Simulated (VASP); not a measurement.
Consider the following.

```
CELL_PARAMETERS angstrom
      3.75000     0.00000     0.00000
      0.00000     3.75000     0.00000
      0.00000     0.00000     3.75000
ATOMIC_POSITIONS crystal
  Cu 0.00000 0.50000 0.50000
  Cu 0.50000 0.00000 0.50000
  Cu 0.50000 0.50000 0.00000
  Au 0.00000 0.00000 0.00000
```
Cell charge -0.02.

Method: PBE GGA, VASP's PBE PAW potentials (set 64) (plane waves; VASP). Run with NELECT = 44.02, 400 eV cut-off, 7×7×7 Γ-centred mesh, Gaussian smearing of 0.050 eV, potentials Cu Au.

The cell is charged, with a uniform compensating background.

Give the stress tensor in GPa (positive for a compressed cell).

```
4.31  0.00  0.00
0.00  4.31  0.00
0.00  0.00  4.31
```
The pressure is its mean diagonal, 4.31 GPa.

The compound is Cu3Au in the L1_2 structure. The cell was not relaxed at this level. The run is one of a series of settings (ISMEAR = 0, NELECT = 44.02, SIGMA = 0.05 against the base run), some of them coarse on purpose.
